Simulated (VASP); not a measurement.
Consider the following.

```yaml
crystal:
  lattice:
    - [4.15904, 0.00000, 0.00000]
    - [0.00000, 4.15904, 0.00000]
    - [0.00000, 0.00000, 4.15904]
  atoms:
    - { symbol: Sc, position: [0.00000, 0.00000, 0.00000] }
    - { symbol: Al, position: [0.00000, 0.50000, 0.50000] }
    - { symbol: Al, position: [0.50000, 0.00000, 0.50000] }
    - { symbol: Al, position: [0.50000, 0.50000, 0.00000] }
```

Method: TPSS meta-GGA, VASP's PBE PAW potentials (set 64) (plane waves; VASP). Settings: 520 eV cut-off, 8×8×8 Γ-centred mesh, first-order Methfessel-Paxton smearing of 0.10 eV, potentials Sc_sv Al.

### Question
The job: Al3Sc (L1_2), 4 atoms, TPSS, static run, 520 eV, 8×8×8 Γ-centred mesh. Roughly how much core time does it take on a busy server core?

### Answer
About 4 core-minutes (one run on a shared machine, a rough figure). It had 35 irreducible k-points, 14 bands, up to 1964 plane waves and 22 electronic steps.

The compound is Al3Sc in the L1_2 structure. This cell is one point of a volume scan, at 1.06 of the reference volume.
